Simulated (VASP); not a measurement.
Output of a VASP run:

OSZICAR:
```
       N       E                     dE             d eps       ncg     rms          rms(c)
DAV:   1    -0.443764362198E+02   -0.44376E+02   -0.78427E-01   416   0.103E+01    0.441E+00
DAV:   2    -0.443055883008E+02    0.70848E-01   -0.20138E-01   412   0.555E+00    0.158E+00
DAV:   3    -0.443090407360E+02   -0.34524E-02   -0.26316E-02   424   0.165E+00    0.563E-01
DAV:   4    -0.443061148138E+02    0.29259E-02   -0.92737E-03   416   0.871E-01    0.258E-01
DAV:   5    -0.443062326405E+02   -0.11783E-03   -0.19988E-03   428   0.324E-01    0.152E-01
DAV:   6    -0.443061287386E+02    0.10390E-03   -0.82923E-05   428   0.123E-01    0.576E-02
DAV:   7    -0.443061229460E+02    0.57926E-05   -0.28647E-05   432   0.480E-02    0.318E-02
DAV:   8    -0.443061183785E+02    0.45675E-05   -0.73236E-06   416   0.348E-02    0.184E-02
DAV:   9    -0.443061175087E+02    0.86982E-06   -0.24702E-06   344   0.174E-02
   1 F= -.44306118E+02 E0= -.44306118E+02  d E =-.944264E-26
       N       E                     dE             ncg
```

File OUTCAR:
```
------------------------ aborting loop because EDIFF is reached ----------------------------------------
  FORCE on cell =-STRESS in cart. coord.  units (eV):
  Direction    XX          YY          ZZ          XY          YZ          ZX
  --------------------------------------------------------------------------------------
  Total       -3.0589233     -3.0589233     -3.0589233     -0.0000000      0.0000000     -0.0000000
  in kB      -86.9306845    -86.9306845    -86.9306845     -0.0000000      0.0000000     -0.0000000
  external PRESSURE =     -86.9306845 kB  Pullay stress =       0.0000000 kB
  volume of cell :       56.38
      direct lattice vectors                 reciprocal lattice vectors
     3.834440678  0.000000000  0.000000000     0.260794229  0.000000000  0.000000000
     0.000000000  3.834440678  0.000000000     0.000000000  0.260794229  0.000000000
     0.000000000  0.000000000  3.834440678     0.000000000  0.000000000  0.260794229
  FREE ENERGIE OF THE ION-ELECTRON SYSTEM (eV)
  ---------------------------------------------------
  free  energy   TOTEN  =       -44.3061175087 eV

  energy  without entropy=      -44.3061175087  energy(sigma->0) =      -44.30611751

  exchange ACFDT corr.  =         0.00000000  see jH, gK, PRB 81, 115126
```
(Selected blocks of OUTCAR.)

### POSCAR
```
WO3
1
    3.8344406782     0.0000000000     0.0000000000
    0.0000000000     3.8344406782     0.0000000000
    0.0000000000     0.0000000000     3.8344406782
W O
1 3
Direct
  0.0000000000   0.0000000000   0.0000000000
  0.0000000000   0.0000000000   0.5000000000
  0.5000000000   0.0000000000   0.0000000000
  0.0000000000   0.5000000000   0.0000000000
```

Task: Reconstruct the remaining input files.

Result: One answer among several that fit: the input of the run itself, HSE06 screened hybrid, plane waves, VASP's PBE PAW potentials (set 64).

**KPOINTS**
```
Automatic mesh
0
Gamma
4 4 4
0 0 0
```

**INCAR**
```
SYSTEM = WO3
PREC = Accurate; ENCUT = 500; LREAL = .FALSE.
LASPH = .TRUE.; ISYM = 3
EDIFF = 1E-6; NELM = 60; ALGO = Normal
LMAXMIX = 6
ISMEAR = 0; SIGMA = 0.05
GGA = PE; LHFCALC = .TRUE.; AEXX = 0.25
HFSCREEN = 0.2; PRECFOCK = Fast
ISIF = 2
LWAVE = .FALSE.; LCHARG = .FALSE.
```

**KPOINTS_OPT**
```
named points and PBE's band edges
6
Reciprocal
  0.000000   0.000000   0.000000 1 ! GAMMA
  0.500000   0.500000   0.500000 1 ! R
  0.500000   0.500000   0.000000 1 ! M
  0.000000   0.500000   0.000000 1 ! X
  0.500000   0.500000   0.464290 1 ! near an edge
  0.000000   0.035710   0.000000 1 ! near an edge
```

POTCAR, in this order: W_sv O (PBE.64 set). Program: vasp_std. Read from the step before: WAVECAR.

The structure comes from a computed database's WO3 entry (Pm-3m); how it stands against other phases isn't given here. It was relaxed first.
